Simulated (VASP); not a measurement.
**GaF: relaxation of cell and atoms with optB88-vdW**

Crystal: GaF.

```
Ga F
1.0
     0.00000    2.57696    2.57696
     2.57696    0.00000    2.57696
     2.57696    2.57696    0.00000
Ga F
1 1
Direct
  0.25000 0.25000 0.25000
  0.00000 0.00000 0.00000
```

The cell was built by a generator and needn't be a form met in nature.

```
Program                : VASP 6.6.1
Task                   : relaxation of cell and atoms
Functional             : optB88-vdW
Potentials or basis    : VASP PAW PBE potentials, release 64 (Ga_d, F)
Cutoff                 : 600 eV
k mesh                 : 9 × 9 × 9
Occupations            : fermi-dirac, width 0.05 eV
Spin                   : no spin polarisation
Further INCAR settings : ALGO = Fast; EDIFF = 1e-06; IBRION = 2; EDIFFG = -0.01; NSW = 60; ISIF = 3
```

* Relaxed volume: 22.23 Å³/atom
* Relaxed cell: a = 3.976 Å, b = 3.976 Å, c = 3.976 Å, α = 60.00°, β = 60.00°, γ = 60.00°
* Space group after relaxing (to 0.05 Å): F-43m (No. 216)
* Energy gained by relaxing: 175.0 meV/atom
* Ionic steps: 4
* Pressure after relaxing: 0.0 GPa
* Band gap on the k mesh: 2.36 eV, indirect (least direct gap 2.38 eV)

Step by step:
```csv
step,energy change (eV),largest force (eV/Å),pressure (GPa),volume (Å³)
1,0.0000,0.0000,13.54,34.23
2,-0.3340,0.0000,2.05,41.90
3,-0.3486,0.0000,-0.55,45.21
4,-0.3499,0.0000,-0.04,44.46
```

Final structure:
```
Ga F
1.0
     0.00000    2.81170    2.81170
     2.81170    0.00000    2.81170
     2.81170    2.81170    0.00000
Ga F
1 1
Cartesian
  1.4058 1.4058 1.4058
  0.0000 0.0000 0.0000
```

Levels at points of the mesh, in eV from the valence-band top:
| k point | band 7 | band 8 | band 9 | band 10 | band 11 | band 12 | band 13 | band 14 |
| --- | --- | --- | --- | --- | --- | --- | --- | --- |
| (0.00, 0.00, 0.00) | -4.03 | -3.41 | -3.41 | -3.41 | 6.59 | 6.59 | 6.59 | 10.19 |

It took 4.4 min on 1 thread of Intel(R) Xeon(R) Platinum 8259CL CPU @ 2.50GHz (Skylake/Cascade Lake), on a shared host, peak memory 0.36 GiB.

Caveat: the volume moved by over 15 % at a fixed basis, so the end points are rough; the PAW data sets were made with another functional, which shifts forces and pressure a little; an odd mesh through Γ misses points on the zone boundary, where band edges often lie.
